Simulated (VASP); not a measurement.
Consider the following.

```
HgS
1.0
    0.00000     3.05404     3.05404
    3.05404     0.00000     3.05404
    3.05404     3.05404     0.00000
Hg S
1 1
Direct
  0.00000   0.00000   0.00000
  0.25000   0.25000   0.25000
```

Computed with optB88-vdW, VASP's PBE PAW potentials (set 64) (plane waves; VASP). Run with 520 eV cut-off, 11×11×11 Γ-centred mesh, first-order Methfessel-Paxton smearing of 0.10 eV, potentials Hg S.

### Question
Give the stress tensor in GPa (positive for a compressed cell).

### Answer

```
-2.67   0.00   0.00
 0.00  -2.67   0.00
 0.00   0.00  -2.67
```
The pressure is its mean diagonal, -2.67 GPa.

The compound is HgS in the zinc blende structure, metacinnabar; cinnabar is the stable form. This cell is one point of a volume scan, at 1.06 of the reference volume.
